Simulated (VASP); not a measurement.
Level of theory: PBE GGA, VASP's PBE PAW potentials (set 64) (plane waves; VASP).

The input files of a VASP run:

POSCAR:
```
Ca
1
    0.0000000000     2.8458000000     2.8458000000
    2.8458000000     0.0000000000     2.8458000000
    2.8458000000     2.8458000000     0.0000000000
Ca
1
Direct
  0.0000000000   0.0000000000   0.0000000000
```

**INCAR**
```
ALGO = Normal
EDIFF = 1E-6
ENCUT = 400
GGA = PE
ISIF = 2
ISMEAR = 1
LASPH = T
LCHARG = F
LREAL = F
LWAVE = F
NELM = 100
PREC = Accurate
SIGMA = 0.1
SYSTEM = Ca
```

File KPOINTS:
```
Automatic
0
Monkhorst-Pack
  9 9 9
0 0 0
```

POTCAR, in this order: Ca_sv (PBE.64 set). Program: vasp_std.

The run wrote:

File OSZICAR:
```
       N       E                     dE             d eps       ncg     rms          rms(c)
DAV:   1     0.546084661085E+02    0.54608E+02   -0.44817E+03   630   0.816E+02
DAV:   2    -0.752301715970E+00   -0.55361E+02   -0.55155E+02   650   0.211E+02
DAV:   3    -0.188852025928E+01   -0.11362E+01   -0.11269E+01   987   0.310E+01
DAV:   4    -0.191561582875E+01   -0.27096E-01   -0.27084E-01   979   0.446E+00
DAV:   5    -0.191616223896E+01   -0.54641E-03   -0.54622E-03  1003   0.356E-01    0.227E+00
DAV:   6    -0.191240240579E+01    0.37598E-02   -0.10530E-02   818   0.129E+00    0.139E+00
DAV:   7    -0.191221421207E+01    0.18819E-03   -0.16506E-02   777   0.176E+00    0.100E-01
DAV:   8    -0.191183274984E+01    0.38146E-03   -0.20224E-03   793   0.469E-01    0.198E-02
DAV:   9    -0.191184774838E+01   -0.14999E-04   -0.12641E-04   976   0.856E-02    0.532E-03
DAV:  10    -0.191184834355E+01   -0.59517E-06   -0.72745E-06   891   0.301E-02
   1 F= -.19118483E+01 E0= -.19118293E+01  d E =-.571377E-04
```

**OUTCAR**
```
------------------------ aborting loop because EDIFF is reached ----------------------------------------
  FORCE on cell =-STRESS in cart. coord.  units (eV):
  Direction    XX          YY          ZZ          XY          YZ          ZX
  --------------------------------------------------------------------------------------
  Total       -0.3730504     -0.3730504     -0.3730504      0.0000000      0.0000000     -0.0000000
  in kB      -12.9668656    -12.9668656    -12.9668656      0.0000000      0.0000000     -0.0000000
  external PRESSURE =     -12.9668656 kB  Pullay stress =       0.0000000 kB
  volume of cell :       46.09
      direct lattice vectors                 reciprocal lattice vectors
     0.000000000  2.845800000  2.845800000    -0.175697519  0.175697519  0.175697519
     2.845800000  0.000000000  2.845800000     0.175697519 -0.175697519  0.175697519
     2.845800000  2.845800000  0.000000000     0.175697519  0.175697519 -0.175697519
 POSITION                                       TOTAL-FORCE (eV/Angst)
 -----------------------------------------------------------------------------------
      0.00000      0.00000      0.00000        -0.000000      0.000000     -0.000000
 -----------------------------------------------------------------------------------
    total drift:                               -0.000000     -0.000000     -0.000000
  FREE ENERGIE OF THE ION-ELECTRON SYSTEM (eV)
  ---------------------------------------------------
  free  energy   TOTEN  =        -1.9118483436 eV

  energy  without entropy=       -1.9117912059  energy(sigma->0) =       -1.91182930
```
(Selected blocks of OUTCAR.)

OUTCAR:
```
 val. band max:        1.5877112130   @ k =  -0.4444   0.2222   0.0000

 cond. band min:       1.6481619962   @ k =  -0.3333   0.4444   0.2222


 Fermi energy:         1.6137973657

 k-point     1 :       0.0000    0.0000    0.0000
  band No.  band energies     occupation
      1     -40.6096      2.00000
      2     -21.5340      2.00000
      3     -21.5340      2.00000
      4     -21.5340      2.00000
      5      -2.2460      2.00000
      6       3.8343      0.00000
      7       3.8343      0.00000
      8       3.8343      0.00000
      9       4.7973      0.00000

 k-point     2 :       0.1111    0.0000    0.0000
  band No.  band energies     occupation
      1     -40.6085      2.00000
      2     -21.5457      2.00000
      3     -21.5356      2.00000
      4     -21.5356      2.00000
      5      -2.0503      2.00000
      6       3.6342      0.00000
      7       3.9018      0.00000
      8       3.9018      0.00000
      9       4.7437      0.00000

 k-point     3 :       0.2222    0.0000    0.0000
  band No.  band energies     occupation
      1     -40.6058      2.00000
      2     -21.5752      2.00000
      3     -21.5398      2.00000
      4     -21.5398      2.00000
      5      -1.4848      2.00000
      6       3.1374     -0.00000
      7       3.9708      0.00000
      8       3.9708      0.00000
      9       4.7580      0.00000

 k-point     4 :       0.3333    0.0000    0.0000
  band No.  band energies     occupation
      1     -40.6029      2.00000
      2     -21.6084      2.00000
      3     -21.5445      2.00000
      4     -21.5445      2.00000
      5      -0.6193      2.00000
      6       2.4712     -0.00000
      7       3.8645      0.00000
      8       3.8645      0.00000
      9       5.0538      0.00000

 k-point     5 :       0.4444    0.0000    0.0000
  band No.  band energies     occupation
      1     -40.6009      2.00000
      2     -21.6299      2.00000
      3     -21.5476      2.00000
...
```

The compound is Ca in the fcc structure. The cell was not relaxed at this level. Ca is a metal here: the printed "val. band max" and "cond. band min" are only levels on either side of the Fermi energy on this k-mesh, and the space between them is no band gap. The run is one of a series of settings (KPOINTS 9×9×9 Monkhorst-Pack mesh against the base run), some of them coarse on purpose.
